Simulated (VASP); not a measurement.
# CdPt (P4/mmm) in VASP: a series of runs

CdPt is run at these levels: r2SCAN; tasks: electric field gradients.

Program: VASP 6.6.1. These are calculated values, not measurements. Logs are shortened: lines on timing, memory, paths and dates and some standing lists are left out, and cuts for length are marked.

**1. The cell of the first run**

Symmetry: P4/mmm, No. 123, tetragonal system. Conventional cell: a = 2.575 Å, b = 2.575 Å, c = 3.361 Å, α = 90.00°, β = 90.00°, γ = 90.00°. Within 3.4 Å of Cd (site symmetry 4/mmm) lie 8 Pt at 2.48 Å and 6 Cd at 2.57 to 3.36 Å. Within 3.4 Å of Pt (site symmetry 4/mmm) lie 8 Cd at 2.48 Å and 6 Pt at 2.57 to 3.36 Å.

**2. Electric field gradients, r2SCAN (11.14 Å³/atom)**

POSCAR

```
CdPt
1.0
    2.5749103065      0.0000000000      0.0000000000
    0.0000000000      2.5749103065      0.0000000000
    0.0000000000      0.0000000000      3.3606685796
Cd Pt
1 1
Direct
    0.0000000000      0.0000000000      0.0000000000
    0.5000000000      0.5000000000      0.5000000000
```

INCAR.step1

```
SYSTEM = CdPt
  PREC = Accurate
  ENCUT = 520
  ISMEAR = -1
  SIGMA = 0.05
  LREAL = .False.
  LASPH = .True.
  NELM = 60
  NBANDS = 18
  GGA = PE
  ALGO = Normal
  EDIFF = 1E-4
  LWAVE = .True.
  LCHARG = .False.
```

INCAR.step2

```
SYSTEM = CdPt
  PREC = Accurate
  ENCUT = 520
  EDIFF = 1E-8
  ISMEAR = -1
  SIGMA = 0.05
  LREAL = .False.
  LASPH = .True.
  NELM = 60
  ALGO = Normal
  ISIF = 2
  LWAVE = .False.
  LCHARG = .False.
  METAGGA = R2SCAN
  LMIXTAU = .True.
  LEFG = .True.
  NBANDS = 18
  ISTART = 1
```

KPOINTS

```
regular mesh
0
Gamma
  12 12 9
  0 0 0
```

Potentials or basis: VASP PAW PBE potentials, release 64 (Cd, Pt).

Command:

```console
> cat potpaw_PBE.64/Cd/POTCAR potpaw_PBE.64/Pt/POTCAR > POTCAR
> cp INCAR.step1 INCAR
> mpirun -np 1 vasp_std > vasp.out
> cp INCAR.step2 INCAR
> mpirun -np 1 vasp_std > vasp.out
```

OUTCAR:

```text
SYSTEM = CdPt
   PREC = Accurate
   ENCUT = 520
   EDIFF = 1E-8
   ISMEAR = -1
   LREAL = .False.
   LASPH = .True.
   NELM = 60
   ISIF = 2
   METAGGA = R2SCAN
   ISTART = 1

 ion  position               nearest neighbor table
   1  0.000  0.000  0.000-   2 2.48   2 2.48   2 2.48   2 2.48   2 2.48   2 2.48   2 2.48   2 2.48

   2  0.500  0.500  0.500-   1 2.48   1 2.48   1 2.48   1 2.48   1 2.48   1 2.48   1 2.48   1 2.48

  LATTYP: Found a simple tetragonal cell.
 ALAT       =     2.5749103065
 C/A-ratio  =     1.3051594734

  Lattice vectors:

 A1 = (   2.5749103065,   0.0000000000,   0.0000000000)
 A2 = (   0.0000000000,   2.5749103065,   0.0000000000)
 A3 = (   0.0000000000,   0.0000000000,   3.3606685796)

Analysis of symmetry for initial positions (statically):
=====================================================================
 Subroutine PRICEL returns:
 Original cell was already a primitive cell.

 Routine SETGRP: Setting up the symmetry group for a
 simple tetragonal supercell.

 Subroutine GETGRP returns: Found 16 space group operations
 (whereof 16 operations were pure point group operations)
 out of a pool of 16 trial point group operations.

The static configuration has the point symmetry D_4h.

Analysis of symmetry for dynamics (positions and initial velocities):
=====================================================================
 Subroutine PRICEL returns:
 Original cell was already a primitive cell.

 Routine SETGRP: Setting up the symmetry group for a
 simple tetragonal supercell.

 Subroutine GETGRP returns: Found 16 space group operations
 (whereof 16 operations were pure point group operations)
 out of a pool of 16 trial point group operations.

The dynamic configuration has the point symmetry D_4h.

 Subroutine INISYM returns: Found 16 space group operations
 (whereof 16 operations are pure point group operations),
 and found     1 'primitive' translations

----------------------------------------------------------------------------------------

                                     Primitive cell

  volume of cell :      22.2818
[... 121 lines left out ...]
  energy-cutoff  :      520.00
  volume of cell :       22.28
 maximum number of plane-waves:       610
 NGX is ok and might be reduce to    20
   NGX =  9   NGY =  9   NGZ = 13

 number of electron      21.9999994 magnetization

 Free energy of the ion-electron system (eV)
  ---------------------------------------------------
  ext. energy  EPLUGINS =         0.00000000
  ---------------------------------------------------
  free energy    TOTEN  =       -67.15329944 eV

  energy without entropy =      -67.15127048  energy(sigma->0) =      -67.15228496

 E-fermi :  13.4466     XC(G=0): -16.5372

 val. band max:       13.4289056742   @ k =   0.5000   0.4167   0.4444
 cond. band min:      13.4943080336   @ k =   0.4167   0.2500   0.3333
 fundamental gap:      0.0654023593
 Fermi energy:        13.4465593229

 k-point     1 :       0.0000    0.0000    0.0000
  band No.  band energies     occupation
      1      -1.2804      2.00000
      2      -0.3243      2.00000
      3      -0.2627      2.00000
      4       2.3668      2.00000
      5       2.3668      2.00000
      6       3.4380      2.00000
[... 481 lines left out ...]
      5       3.4216      2.00000
      6       6.6289      2.00000
[... 10 lines left out ...]
     17      28.5792      0.00000
     18      28.9494      0.00000

 [... further k-points ...]

------------------------ aborting loop because EDIFF is reached ----------------------------------------

  FORCE on cell =-STRESS in cart. coord.  units (eV):
  Direction    XX          YY          ZZ          XY          YZ          ZX
  --------------------------------------------------------------------------------------
  -------------------------------------------------------------------------------------
  Total       30.1961381     30.1961381     30.5173956      0.0000000     -0.0000000      0.0000000
  in kB     2171.2612874   2171.2612874   2194.3613889      0.0000000     -0.0000000      0.0000000
  external PRESSURE =    2178.9613212 kB  Pullay stress =       0.0000000 kB

 VOLUME and BASIS-vectors are now :
 -----------------------------------------------------------------------------
  energy-cutoff  :      520.00
  volume of cell :       22.28
      direct lattice vectors                 reciprocal lattice vectors
     2.574910307  0.000000000  0.000000000     0.388363042  0.000000000  0.000000000
     0.000000000  2.574910307  0.000000000     0.000000000  0.388363042  0.000000000
     0.000000000  0.000000000  3.360668580     0.000000000  0.000000000  0.297559839

 POSITION                                       TOTAL-FORCE (eV/Angst)
 -----------------------------------------------------------------------------------
      0.00000      0.00000      0.00000         0.000000      0.000000      0.000000
      1.28746      1.28746      1.68033         0.000000      0.000000      0.000000
 -----------------------------------------------------------------------------------
    total drift:                               -0.000000      0.000000      0.000000

  FREE ENERGIE OF THE ION-ELECTRON SYSTEM (eV)
  ---------------------------------------------------
  free  energy   TOTEN  =       -67.1532994438 eV

  energy  without entropy=      -67.1512704783  energy(sigma->0) =      -67.15228496

 Electric field gradients (V/A^2)
---------------------------------------------------------------------
 ion       V_xx      V_yy      V_zz      V_xy      V_xz      V_yz
---------------------------------------------------------------------
   1      35.102    35.102   -70.205     0.000     0.000    -0.000
   2    -138.958  -138.958   277.916     0.000    -0.000    -0.000
---------------------------------------------------------------------

 Electric field gradients after diagonalization (V/A^2)
 (convention: |V_zz| > |V_xx| > |V_yy|)
----------------------------------------------------------------------
 ion       V_xx      V_yy      V_zz     asymmetry (V_yy - V_xx)/ V_zz
----------------------------------------------------------------------
   1      35.102    35.102   -70.205       0.000
   2    -138.958  -138.958   277.916       0.000
----------------------------------------------------------------------

           NMR quadrupolar parameters

 Cq : quadrupolar parameter    Cq=e*Q*V_zz/h
 eta: asymmetry parameters     (V_yy - V_xx)/ V_zz
 Q  : nuclear electric quadrupole moment in mb (millibarn)
----------------------------------------------------------------------
 ion       Cq(MHz)       eta       Q (mb)
----------------------------------------------------------------------
   1      -0.170       0.000       1.000
   2       0.672       0.000       1.000
----------------------------------------------------------------------
```

OUTCAR.step1:

```text
SYSTEM = CdPt
   PREC = Accurate
   ENCUT = 520
   ISMEAR = -1
   LREAL = .False.
   LASPH = .True.
[... 727 lines left out ...]
      0.00000      0.00000      0.00000         0.000000      0.000000      0.000000
      1.28746      1.28746      1.68033         0.000000      0.000000      0.000000
 -----------------------------------------------------------------------------------
    total drift:                               -0.000000      0.000000      0.000000

  FREE ENERGIE OF THE ION-ELECTRON SYSTEM (eV)
  ---------------------------------------------------
  free  energy   TOTEN  =        -1.9385080162 eV

  energy  without entropy=       -1.9363763885  energy(sigma->0) =       -1.93744220
```

Run time: 5.7 min. Hardware: 1 thread of Oxide Virtual Turin-like, shared host; peak memory 0.15 GiB.

Results:

| Quantity | Value |
| --- | --- |
| Free energy | -67.1533 eV |
| Pressure | 217.9 GPa |
| Band gap on the k mesh | zero (bands 11 and 12 overlap by 8.80 eV) |
| Largest electric field gradient by atom | Cd -70.2; Pt +277.9 V/Å² |

Stress tensor (GPa, compression positive):
```
217.13   0.00   0.00
  0.00 217.13   0.00
  0.00   0.00 219.44
```

Levels at points of the mesh, in eV from the Fermi level:
```tsv
k point	band 9	band 10	band 11	band 12	band 13	band 14
(0.00, 0.00, 0.00)	-2.04	-2.04	-1.35	1.26	10.83	10.83
(0.50, 0.00, 0.00)	-4.49	-4.05	-2.99	2.18	11.13	12.42
(0.50, 0.50, 0.00)	-2.83	-0.99	-0.99	0.65	8.79	11.05
```

Electric field gradients, principal values (V/Å²):
```
atom     least    middle  greatest (by size)
1 Cd    35.102    35.102             -70.205
2 Pt  -138.958  -138.958             277.916
```

Caveat: the cell stands under pressure; without QUAD_EFG the Cq values of the log hold for a quadrupole moment of 1 mb, not for the nuclei; the PAW data sets were made with another functional, which shifts forces and pressure a little; spin-orbit coupling is left out, which moves the levels of the heavy elements.

**3. Electric field gradients, r2SCAN**

POSCAR is that of step 2.

INCAR.step1

```
PREC = Accurate ; ENCUT = 520
ISMEAR = -1 ; SIGMA = 0.05
LREAL = False ; LASPH = True
NELM = 100 ; NBANDS = 18
GGA = PE ; ALGO = Normal
EDIFF = 1E-4 ; LWAVE = True
LCHARG = False
```

INCAR.step2

```
PREC = Accurate ; ENCUT = 520
EDIFF = 1E-8 ; ISMEAR = -1
SIGMA = 0.05 ; LREAL = False
LASPH = True ; NELM = 100
ALGO = Normal ; ISIF = 2
LWAVE = False ; LCHARG = False
METAGGA = R2SCAN ; LMIXTAU = True
LEFG = True ; NBANDS = 18
ISTART = 1
```

KPOINTS

```
Automatic mesh
0
Gamma
  12 12 9
```

Potentials or basis: VASP PAW PBE potentials, release 64 (Cd, Pt).

Command:

```console
> cat potpaw_PBE.64/Cd/POTCAR potpaw_PBE.64/Pt/POTCAR > POTCAR
> cp INCAR.step1 INCAR
> mpirun -np 1 vasp_std > vasp.out
> cp INCAR.step2 INCAR
> mpirun -np 1 vasp_std > vasp.out
```

OUTCAR:

```text
PREC = Accurate
   ENCUT = 520
   EDIFF = 1E-8
   ISMEAR = -1
   LREAL = False
   LASPH = True
   NELM = 100
   ISIF = 2
   METAGGA = R2SCAN
   ISTART = 1

 ion  position               nearest neighbor table
   1  0.000  0.000  0.000-   2 2.48   2 2.48   2 2.48   2 2.48   2 2.48   2 2.48   2 2.48   2 2.48

   2  0.500  0.500  0.500-   1 2.48   1 2.48   1 2.48   1 2.48   1 2.48   1 2.48   1 2.48   1 2.48

  LATTYP: Found a simple tetragonal cell.
 ALAT       =     2.5749103065
 C/A-ratio  =     1.3051594734

  Lattice vectors:

 A1 = (   2.5749103065,   0.0000000000,   0.0000000000)
 A2 = (   0.0000000000,   2.5749103065,   0.0000000000)
 A3 = (   0.0000000000,   0.0000000000,   3.3606685796)

Analysis of symmetry for initial positions (statically):
=====================================================================
 Subroutine PRICEL returns:
 Original cell was already a primitive cell.

 Routine SETGRP: Setting up the symmetry group for a
 simple tetragonal supercell.

 Subroutine GETGRP returns: Found 16 space group operations
 (whereof 16 operations were pure point group operations)
 out of a pool of 16 trial point group operations.

The static configuration has the point symmetry D_4h.

Analysis of symmetry for dynamics (positions and initial velocities):
=====================================================================
 Subroutine PRICEL returns:
 Original cell was already a primitive cell.

 Routine SETGRP: Setting up the symmetry group for a
 simple tetragonal supercell.

 Subroutine GETGRP returns: Found 16 space group operations
 (whereof 16 operations were pure point group operations)
 out of a pool of 16 trial point group operations.

The dynamic configuration has the point symmetry D_4h.

 Subroutine INISYM returns: Found 16 space group operations
 (whereof 16 operations are pure point group operations),
 and found     1 'primitive' translations

----------------------------------------------------------------------------------------

                                     Primitive cell

  volume of cell :      22.2818

  direct lattice vectors                    reciprocal lattice vectors
     2.574910307  0.000000000  0.000000000     0.388363042  0.000000000  0.000000000
     0.000000000  2.574910307  0.000000000     0.000000000  0.388363042  0.000000000
     0.000000000  0.000000000  3.360668580     0.000000000  0.000000000  0.297559839

  length of vectors
     2.574910307  2.574910307  3.360668580     0.388363042  0.388363042  0.297559839

  position of ions in fractional coordinates (direct lattice)
     0.000000000  0.000000000  0.000000000
     0.500000000  0.500000000  0.500000000

  ion indices of the primitive-cell ions
   primitive index   ion index
                 1           1
                 2           2

----------------------------------------------------------------------------------------

 KPOINTS: Automatic mesh

Automatic generation of k-mesh.
 Grid dimensions read from file:
 generate k-points for:   12   12    9

 Generating k-lattice:

[... 69 lines left out ...]
   POTIM  = 0.5000    time-step for ionic-motion
   TEBEG  =    0.0;   TEEND  =   0.0 temperature during run
   PSTRESS=    0.0 pullay stress
   NELECT =      22.0000    total number of electrons
   NUPDOWN=      -1.0000    fix difference up-down
   EMIN   =  10.00;   EMAX   =-10.00  energy-range for DOS
   EFERMI =   0.00;   METHOD = LEGACY
   ISMEAR =    -1;   SIGMA  =   0.05  broadening in eV -4-tet -1-fermi 0-gaus
   EFERMI_NEDOS =   21; number of points for ismear=-14 and -15
   IALGO  =     38    algorithm
   IMIX   =      4    mixing-type and parameters
     AMIX     =   0.40;   BMIX     =  1.00
     AMIX_MAG =   1.60;   BMIX_MAG =  1.00
  volume/ion in A,a.u.               =      11.14        75.18
  Fermi-wavevector in a.u.,A,eV,Ry     =   1.630168  3.080571 36.156781  2.657448
  Thomas-Fermi vector in A             =   2.722514
   LORBIT       =      0    0 simple, 1 ext, 2 COOP (PROOUT), +10 PAW based schemes
   METAGGA = R2SCAN    functional components
   LHFCALC =     F    Hartree Fock is set to
   AEXX    =    0.0000 exact exchange contribution
   IVDW    =     0    specifies the selected vdW correction
   LEPSILON=     F    determine dielectric tensor
   LRPA    =     F    only Hartree local field effects (RPA)
 non-spin polarized calculation
  energy-cutoff  :      520.00
  volume of cell :       22.28
 maximum number of plane-waves:       610
 NGX is ok and might be reduce to    20
   NGX =  9   NGY =  9   NGZ = 13

 number of electron      21.9999994 magnetization

 Free energy of the ion-electron system (eV)
  ---------------------------------------------------
  ext. energy  EPLUGINS =         0.00000000
  ---------------------------------------------------
  free energy    TOTEN  =       -67.15329944 eV

  energy without entropy =      -67.15127048  energy(sigma->0) =      -67.15228496

 E-fermi :  13.4466     XC(G=0): -16.5372

 val. band max:       13.4289056742   @ k =   0.5000   0.4167   0.4444
 cond. band min:      13.4943080336   @ k =   0.4167   0.2500   0.3333
 fundamental gap:      0.0654023593
 Fermi energy:        13.4465593229

 k-point     1 :       0.0000    0.0000    0.0000
  band No.  band energies     occupation
      1      -1.2804      2.00000
      2      -0.3243      2.00000
      3      -0.2627      2.00000
      4       2.3668      2.00000
      5       2.3668      2.00000
      6       3.4380      2.00000
[... 481 lines left out ...]
      5       3.4216      2.00000
      6       6.6289      2.00000
[... 10 lines left out ...]
     17      28.5792      0.00000
     18      28.9494      0.00000

 [... further k-points ...]

------------------------ aborting loop because EDIFF is reached ----------------------------------------

  FORCE on cell =-STRESS in cart. coord.  units (eV):
  Direction    XX          YY          ZZ          XY          YZ          ZX
  --------------------------------------------------------------------------------------
  -------------------------------------------------------------------------------------
  Total       30.1961381     30.1961381     30.5173956      0.0000000     -0.0000000      0.0000000
  in kB     2171.2612874   2171.2612874   2194.3613889      0.0000000     -0.0000000      0.0000000
  external PRESSURE =    2178.9613212 kB  Pullay stress =       0.0000000 kB

 VOLUME and BASIS-vectors are now :
 -----------------------------------------------------------------------------
  energy-cutoff  :      520.00
  volume of cell :       22.28
      direct lattice vectors                 reciprocal lattice vectors
     2.574910307  0.000000000  0.000000000     0.388363042  0.000000000  0.000000000
     0.000000000  2.574910307  0.000000000     0.000000000  0.388363042  0.000000000
     0.000000000  0.000000000  3.360668580     0.000000000  0.000000000  0.297559839

 POSITION                                       TOTAL-FORCE (eV/Angst)
 -----------------------------------------------------------------------------------
      0.00000      0.00000      0.00000         0.000000      0.000000      0.000000
      1.28746      1.28746      1.68033         0.000000      0.000000      0.000000
 -----------------------------------------------------------------------------------
    total drift:                               -0.000000      0.000000      0.000000

  FREE ENERGIE OF THE ION-ELECTRON SYSTEM (eV)
  ---------------------------------------------------
  free  energy   TOTEN  =       -67.1532994438 eV

  energy  without entropy=      -67.1512704783  energy(sigma->0) =      -67.15228496

 Electric field gradients (V/A^2)
---------------------------------------------------------------------
 ion       V_xx      V_yy      V_zz      V_xy      V_xz      V_yz
---------------------------------------------------------------------
   1      35.102    35.102   -70.205     0.000     0.000    -0.000
   2    -138.958  -138.958   277.916     0.000    -0.000    -0.000
---------------------------------------------------------------------

 Electric field gradients after diagonalization (V/A^2)
 (convention: |V_zz| > |V_xx| > |V_yy|)
----------------------------------------------------------------------
 ion       V_xx      V_yy      V_zz     asymmetry (V_yy - V_xx)/ V_zz
----------------------------------------------------------------------
   1      35.102    35.102   -70.205       0.000
   2    -138.958  -138.958   277.916       0.000
----------------------------------------------------------------------

           NMR quadrupolar parameters

 Cq : quadrupolar parameter    Cq=e*Q*V_zz/h
 eta: asymmetry parameters     (V_yy - V_xx)/ V_zz
 Q  : nuclear electric quadrupole moment in mb (millibarn)
----------------------------------------------------------------------
 ion       Cq(MHz)       eta       Q (mb)
----------------------------------------------------------------------
   1      -0.170       0.000       1.000
   2       0.672       0.000       1.000
----------------------------------------------------------------------
```

Run time: 3.4 min. Hardware: 1 thread of Oxide Virtual Turin-like, shared host; peak memory 0.16 GiB.

What came out:

* Free energy: -67.1533 eV
* Pressure: 217.9 GPa
* Band gap on the k mesh: zero (bands 11 and 12 overlap by 8.80 eV)
* Largest electric field gradient by atom: Cd -70.2; Pt +277.9 V/Å²

Stress tensor (GPa, compression positive):
```
217.13   0.00   0.00
  0.00 217.13   0.00
  0.00   0.00 219.44
```

Electric field gradients, principal values (V/Å²):
```
atom     least    middle  greatest (by size)
1 Cd    35.102    35.102             -70.205
2 Pt  -138.958  -138.958             277.916
```

Caveat: the cell stands under pressure; without QUAD_EFG the Cq values of the log hold for a quadrupole moment of 1 mb, not for the nuclei; the PAW data sets were made with another functional, which shifts forces and pressure a little; spin-orbit coupling is left out, which moves the levels of the heavy elements.

(Part 1 of 2 ends here.)

The gap in the log of VASP goes by the Fermi energy; the results here count the filled bands.